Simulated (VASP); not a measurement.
# SrGaSn (P1) in VASP: single point with PBEsol

Aim: the single point of SrGaSn with PBEsol.

Program: VASP 6.6.1. These are calculated values, not measurements. Logs are shortened: lines on timing, memory, paths and dates and some standing lists are left out, and cuts for length are marked.

## Step 1: The cell of the first run

The typed cell holds 12 atoms: a = 4.464 Å, b = 4.495 Å, c = 18.508 Å, α = 89.98°, β = 90.21°, γ = 118.36°.

## Step 2: Single point, PBEsol

Input file INCAR:

```
PREC = Accurate
ENCUT = 520
EDIFF = 1E-6
ISMEAR = 0
SIGMA = 0.1
LREAL = False
LASPH = True
NELM = 100
ALGO = Normal
ISIF = 2
LWAVE = False
LCHARG = False
GGA = PS
NBANDS = 86
```

Input file KPOINTS:

```
Automatic mesh
0
Gamma
  4 4 1
```

Input file POSCAR:

```
SrGaSn
1.0
    4.4631560000      0.0551690000     -0.0080490000
   -2.1838010000      3.9288290000      0.0008700000
   -0.0330040000     -0.0149350000     18.5077660000
Ga Sr Sn
4 4 4
Direct
    0.3274386362      0.6438858732      0.1605593227
    0.6470358241      0.3234960441      0.6566427061
    0.3154601810      0.6523901662      0.3390710991
    0.6711738804      0.3599856649      0.8342224065
    0.9967337808      1.0119641993      0.9979979378
    0.0151323548      0.9954011404      0.5027588852
    0.0160739658      0.0258364283      0.2481214049
    0.9716768684      0.0021532634      0.7551553307
    0.3248480667      0.6322788924      0.6183589969
    0.6489607906      0.3281073303      0.1094149360
    0.3293037282      0.6562364223      0.8861094116
    0.6795366056      0.3589462881      0.3805785802
```

Potentials or basis: VASP PAW PBE potentials, release 64 (Ga_d, Sr_sv, Sn_d).

Started as:

```console
$ cat potpaw_PBE.64/Ga_d/POTCAR potpaw_PBE.64/Sr_sv/POTCAR potpaw_PBE.64/Sn_d/POTCAR > POTCAR
$ mpirun -np 1 vasp_std > vasp.out
```

OUTCAR:

```text
PREC = Accurate
   ENCUT = 520
   EDIFF = 1E-6
   ISMEAR = 0
   LREAL = False
   LASPH = True
   NELM = 100
   ISIF = 2
   GGA = PS

 ion  position               nearest neighbor table
   1  0.327  0.644  0.161-  10 2.63  10 2.82  10 2.87   7 2.94   7 3.13   7 3.16   5 3.91   5 4.01

   2  0.647  0.323  0.657-   9 2.53   9 2.76   9 2.82   8 3.08   8 3.22   8 3.24   6 3.77   6 3.90
                             6 3.91
   3  0.315  0.652  0.339-  12 2.62  12 2.65  12 2.90   7 2.99   7 3.09   7 3.24   6 3.92   6 3.99

   4  0.671  0.360  0.834-  11 2.64  11 2.75   8 2.93   8 2.93  11 2.95   8 3.11   5 3.98   5 3.98

   5  0.997  0.012  0.998-  10 3.28  10 3.29  11 3.29  11 3.34  11 3.37  10 3.41   1 3.91   4 3.98
                             4 3.98   1 4.01   8 4.50   7 4.63
   6  0.015  0.995  0.503-   9 3.30   9 3.36  12 3.38   9 3.46  12 3.47  12 3.51   2 3.77   2 3.90
                             2 3.91   3 3.92   3 3.99   8 4.68   7 4.71
   7  0.016  0.026  0.248-   1 2.94   3 2.99   3 3.09   1 3.13   1 3.16   3 3.24  12 3.56  12 3.57
                            10 3.58  12 3.60  10 3.63  10 3.77   5 4.63   6 4.71
   8  0.972  0.002  0.755-   4 2.93   4 2.93   2 3.08   4 3.11   2 3.22   2 3.24  11 3.51  11 3.55
                             9 3.56   9 3.59  11 3.63   9 3.77   5 4.50   6 4.68
   9  0.325  0.632  0.618-   2 2.53   2 2.76   2 2.82   6 3.30   6 3.36   6 3.46   8 3.56   8 3.59
                             8 3.77
  10  0.649  0.328  0.109-   1 2.63   1 2.82   1 2.87   5 3.28   5 3.29   5 3.41   7 3.58   7 3.63
                             7 3.77
  11  0.329  0.656  0.886-   4 2.64   4 2.75   4 2.95   5 3.29   5 3.34   5 3.37   8 3.51   8 3.55
                             8 3.63
  12  0.680  0.359  0.381-   3 2.62   3 2.65   3 2.90   6 3.38   6 3.47   6 3.51   7 3.56   7 3.57
                             7 3.60

  LATTYP: Found a triclinic cell.
 ALAT       =     7.6933320937
 B/A-ratio  =     0.5842672735
 C/A-ratio  =     2.4056938174
 COS(alpha) =     0.0003545883
 COS(beta)  =     0.0022937108
 COS(gamma) =     0.8598474112

  Lattice vectors:

 A1 = (   6.6469570000,  -3.8736600000,  -0.0089190000)
 A2 = (   2.1838010000,  -3.9288290000,  -0.0008700000)
 A3 = (   0.0330040000,   0.0149350000, -18.5077660000)

Analysis of symmetry for initial positions (statically):
=====================================================================
 Subroutine PRICEL returns:
 Original cell was already a primitive cell.

 Routine SETGRP: Setting up the symmetry group for a
 triclinic supercell.

 Subroutine GETGRP returns: Found  1 space group operations
 (whereof  1 operations were pure point group operations)
 out of a pool of  2 trial point group operations.

The static configuration has the point symmetry C_1 .

Analysis of symmetry for dynamics (positions and initial velocities):
=====================================================================
 Subroutine PRICEL returns:
 Original cell was already a primitive cell.

 Routine SETGRP: Setting up the symmetry group for a
 triclinic supercell.

 Subroutine GETGRP returns: Found  1 space group operations
 (whereof  1 operations were pure point group operations)
 out of a pool of  2 trial point group operations.

The dynamic configuration has the point symmetry C_1 .

 Subroutine INISYM returns: Found  1 space group operations
 (whereof  1 operations are pure point group operations),
 and found     1 'primitive' translations

----------------------------------------------------------------------------------------

                                     Primitive cell

  volume of cell :     326.7618

  direct lattice vectors                    reciprocal lattice vectors
     4.463156000  0.055169000 -0.008049000     0.222528661  0.123690260  0.000496637
    -2.183801000  3.928829000  0.000870000    -0.003124401  0.252792055  0.000198421
    -0.033004000 -0.014935000 18.507766000     0.000096924  0.000041910  0.054031579

  length of vectors
     4.463504216  4.494962166 18.507801453     0.254594839  0.252811441  0.054031682

  position of ions in fractional coordinates (direct lattice)
     0.327438636  0.643885873  0.160559323
[... 34 lines left out ...]

 Generating k-lattice:

  Cartesian coordinates                     Fractional coordinates (reciprocal lattice)
     0.055632165  0.030922565  0.000124159     0.250000000  0.000000000  0.000000000
    -0.000781100  0.063198014  0.000049605     0.000000000  0.250000000  0.000000000
     0.000096924  0.000041910  0.054031579    -0.000000000  0.000000000  1.000000000

  Length of vectors
     0.063648710  0.063202860  0.054031682

  Shift w.r.t. Gamma in fractional coordinates (k-lattice)
     0.000000000  0.000000000  0.000000000

 Subroutine IBZKPT returns following result:
 ===========================================

 Found     10 irreducible k-points:

 Following reciprocal coordinates:
            Coordinates               Weight
  0.000000  0.000000  0.000000      1.000000
  0.250000  0.000000  0.000000      2.000000
  0.500000  0.000000  0.000000      1.000000
 -0.000000  0.250000  0.000000      2.000000
  0.250000  0.250000  0.000000      2.000000
  0.500000  0.250000 -0.000000      2.000000
 -0.250000  0.250000  0.000000      2.000000
 -0.000000  0.500000  0.000000      1.000000
  0.250000  0.500000  0.000000      2.000000
  0.500000  0.500000  0.000000      1.000000
   k-points           NKPTS =     10   k-points in BZ     NKDIM =     10   number of bands    NBANDS=     86
   number of dos      NEDOS =    301   number of ions     NIONS =     12
   total plane-waves  NPLWV = 181440
   dimension x,y,z NGX =    36 NGY =   36 NGZ =  140
   dimension x,y,z NGXF=    72 NGYF=   72 NGZF=  280
   ions per type =               4   4   4
   NGX,Y,Z   is equivalent  to a cutoff of  13.41, 13.31, 12.58 a.u.
   NGXF,Y,Z  is equivalent  to a cutoff of  26.82, 26.63, 25.15 a.u.
 SYSTEM =  unknown system
   PREC   = accura    normal or accurate (medium, high low for compatibility)
   ISTART =      0    job   : 0-new  1-cont  2-samecut
   ICHARG =      2    charge: 1-file 2-atom 10-const
   ISPIN  =      1    spin polarized calculation?
   LNONCOLLINEAR =      F non collinear calculations
   LSORBIT =      F    spin-orbit coupling
   LASPH  =      T    aspherical Exc in radial PAW
   ENCUT  =  520.0 eV  38.22 Ry    6.18 a.u.   8.30  8.36 34.41*2*pi/ulx,y,z
   NELM   =    100;   NELMIN=  2; NELMDL= -5     # of ELM steps
   EDIFF  = 0.1E-05   stopping-criterion for ELM
   LREAL  =      F    real-space projection
   EDIFFG = 0.1E-04   stopping-criterion for IOM
   NSW    =      0    number of steps for IOM
   IBRION =     -1    ionic relax: 0-MD 1-quasi-New 2-CG
   NFREE  =      0    steps in history (QN), initial steepest desc. (CG)
   ISIF   =      2    stress and relaxation
   ISYM   =      2    0-nonsym 1-usesym 2-fastsym
   POTIM  = 0.5000    time-step for ionic-motion
   TEBEG  =    0.0;   TEEND  =   0.0 temperature during run
   PSTRESS=    0.0 pullay stress
   NELECT =     148.0000    total number of electrons
   NUPDOWN=      -1.0000    fix difference up-down
   EMIN   =  10.00;   EMAX   =-10.00  energy-range for DOS
   EFERMI =   0.00;   METHOD = LEGACY
   ISMEAR =     0;   SIGMA  =   0.10  broadening in eV -4-tet -1-fermi 0-gaus
   EFERMI_NEDOS =   21; number of points for ismear=-14 and -15
   IALGO  =     38    algorithm
   IMIX   =      4    mixing-type and parameters
     AMIX     =   0.40;   BMIX     =  1.00
     AMIX_MAG =   1.60;   BMIX_MAG =  1.00
  volume/ion in A,a.u.               =      27.23       183.76
  Fermi-wavevector in a.u.,A,eV,Ry     =   1.257240  2.375840 21.506095  1.580653
  Thomas-Fermi vector in A             =   2.390909
   LORBIT       =      0    0 simple, 1 ext, 2 COOP (PROOUT), +10 PAW based schemes
   GGA     = PS    functional components
   LHFCALC =     F    Hartree Fock is set to
   AEXX    =    0.0000 exact exchange contribution
   IVDW    =     0    specifies the selected vdW correction
   LEPSILON=     F    determine dielectric tensor
   LRPA    =     F    only Hartree local field effects (RPA)
 non-spin polarized calculation
 Gauss-broadening in eV      SIGMA  =   0.10
  energy-cutoff  :      520.00
  volume of cell :      326.76
 maximum number of plane-waves:      8845
 NGX is ok and might be reduce to    36
   NGX = 17   NGY = 17   NGZ = 69

 number of electron     147.9999998 magnetization

 Free energy of the ion-electron system (eV)
  ---------------------------------------------------
  ext. energy  EPLUGINS =         0.00000000
  ---------------------------------------------------
  free energy    TOTEN  =       -43.86510714 eV

  energy without entropy =      -43.85420410  energy(sigma->0) =      -43.85965562

 E-fermi :   4.8387     XC(G=0):  -9.8387

 val. band max:        4.8193277794   @ k =   0.0000   0.0000   0.0000
 cond. band min:       4.8391587270   @ k =  -0.0000   0.5000   0.0000
 fundamental gap:      0.0198309476
 Fermi energy:         4.8387061911

 k-point     1 :       0.0000    0.0000    0.0000
  band No.  band energies     occupation
      1     -30.8331      2.00000
      2     -30.5633      2.00000
      3     -30.1395      2.00000
      4     -30.1148      2.00000
      5     -16.2085      2.00000
      6     -16.1870      2.00000
[... 879 lines left out ...]
     85       8.5429      0.00000
     86       8.5977      0.00000

------------------------ aborting loop because EDIFF is reached ----------------------------------------

  FORCE on cell =-STRESS in cart. coord.  units (eV):
  Direction    XX          YY          ZZ          XY          YZ          ZX
  --------------------------------------------------------------------------------------
  -------------------------------------------------------------------------------------
  Total        5.3323018      1.3616622      0.2882431     -3.2900584     -0.5676932     -0.0238750
  in kB       26.1453255      6.6764978      1.4133129    -16.1318040     -2.7835115     -0.1170641
  external PRESSURE =      11.4117121 kB  Pullay stress =       0.0000000 kB

 VOLUME and BASIS-vectors are now :
 -----------------------------------------------------------------------------
  energy-cutoff  :      520.00
  volume of cell :      326.76
      direct lattice vectors                 reciprocal lattice vectors
     4.463156000  0.055169000 -0.008049000     0.222528661  0.123690260  0.000496637
    -2.183801000  3.928829000  0.000870000    -0.003124401  0.252792055  0.000198421
    -0.033004000 -0.014935000 18.507766000     0.000096924  0.000041910  0.054031579

 POSITION                                       TOTAL-FORCE (eV/Angst)
 -----------------------------------------------------------------------------------
      0.04999      2.54538      2.96952        -0.519473      0.787431     -0.068945
      2.15970      1.29685     12.14806         0.757177     -0.523517      0.623524
     -0.02793      2.57547      6.27348         0.345793      1.011486     -0.328481
      2.18188      1.43889     15.43450         0.026171     -0.766571      0.261470
      4.38951      0.08709     18.46270         0.008442     -0.217072      0.000741
     -2.12281      3.90409      9.30569        -0.114387     -0.022532     -0.222517
      0.00713      0.09869      4.59207        -0.210856     -0.789722     -0.072711
      4.30712      0.05079     13.96842         0.630759     -0.001892     -0.525285
      0.04867      2.49280     11.44238        -0.929041      0.864235     -0.287163
      2.17628      1.32325      2.02009         0.581363     -0.178762      0.326046
      0.00740      2.58317     16.39783        -0.430406      0.674373     -0.139734
      2.23645      1.44204      7.03850        -0.145543     -0.837456      0.433055
 -----------------------------------------------------------------------------------
    total drift:                               -0.000221     -0.000074     -0.001239

  FREE ENERGIE OF THE ION-ELECTRON SYSTEM (eV)
  ---------------------------------------------------
  free  energy   TOTEN  =       -43.8651071401 eV

  energy  without entropy=      -43.8542040993  energy(sigma->0) =      -43.85965562
```

It took 3.7 min on 1 thread of Intel Xeon 6975P-C (Granite Rapids), shared host; peak memory 0.56 GiB.

Results:

```yaml
Free_energy: -43.8651 eV
Pressure: 1.1 GPa
Largest_force: 1.301 eV/Å
Band_gap_on_the_k_mesh: zero (bands 74 and 75 overlap by 0.44 eV)
```

Forces in eV/Å, atoms in the order of the input:
```
Ga  -0.519  0.787 -0.069
Ga   0.757 -0.524  0.624
Ga   0.346  1.011 -0.328
Ga   0.026 -0.767  0.261
Sr   0.008 -0.217  0.001
Sr  -0.114 -0.023 -0.223
Sr  -0.211 -0.790 -0.073
Sr   0.631 -0.002 -0.525
Sn  -0.929  0.864 -0.287
Sn   0.581 -0.179  0.326
Sn  -0.430  0.674 -0.140
Sn  -0.146 -0.837  0.433
```

Stress tensor (GPa, compression positive):
```
 2.61 -1.61 -0.01
-1.61  0.67 -0.28
-0.01 -0.28  0.14
```

Levels at points of the mesh, in eV from the Fermi level:
```tsv
k point	band 71	band 72	band 73	band 74	band 75	band 76	band 77	band 78
(0.00, 0.00, 0.00)	-0.16	-0.02	0.11	0.23	0.36	0.55	1.05	1.12
(0.50, 0.00, 0.00)	-1.42	-1.33	-1.27	-0.91	-0.07	0.28	0.82	1.06
(0.00, 0.50, 0.00)	-1.52	-1.35	-1.33	-0.75	0.00	0.19	0.73	0.95
(0.50, 0.50, 0.00)	-1.52	-1.28	-1.19	-0.99	-0.21	0.19	0.67	0.98
```

Caveat: the k points lie up to 0.40 Å⁻¹ apart; the PAW data sets were made with another functional, which shifts forces and pressure a little; spin-orbit coupling is left out, which moves the levels of the heavy elements.
